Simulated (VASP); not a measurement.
# GaPCl2: single point with PBE+D3(BJ)

The system is GaPCl2, a slab with vacuum.

```xyz
4
Lattice="3.9316 0.0000 0.0000 -1.9658 3.4048 0.0000 0.0000 0.0000 33.9867" Properties=species:S:1:pos:R:3 pbc="T T T"
Ga    0.0000    2.2699   16.3936
P     1.9658    1.1349   15.6409
Cl    0.0000    2.2699   18.5399
Cl    1.9658    1.1349   13.5755
```

The cell was built by a generator and needn't be a form met in nature.

```yaml
Program: VASP 6.6.1
Task: single point
Functional: PBE
Dispersion: D3(BJ)
Potentials_or_basis: VASP PAW PBE potentials, release 64 (Ga_d, P, Cl)
Cutoff: 520 eV
k_mesh: 6 × 6 × 1
Occupations: gaussian, width 0.1 eV
Spin: no spin polarisation
```

```json
{
  "Largest force": "0.101 eV/Å",
  "Band gap on the k mesh": "1.57 eV, direct",
  "Dispersion energy per atom": "-0.169 eV"
}
```

Forces in eV/Å, atoms in the order of the input:
```
Ga   0.000  0.000  0.033
P    0.000  0.000 -0.101
Cl   0.000  0.000 -0.031
Cl   0.000  0.000  0.099
```

Levels at points of the mesh, in eV from the valence-band top:
```
           k point  band 14  band 15  band 16  band 17  band 18  band 19
(0.00, 0.00, 0.00)    -1.10     0.00     0.00     1.57     2.42     4.69
(0.50, 0.00, 0.00)    -1.96    -1.67    -0.62     2.33     3.04     4.77
```

It took 92 s on 1 thread of Intel(R) Xeon(R) 6975P-C (Granite Rapids), on a shared host, peak memory 0.53 GiB.
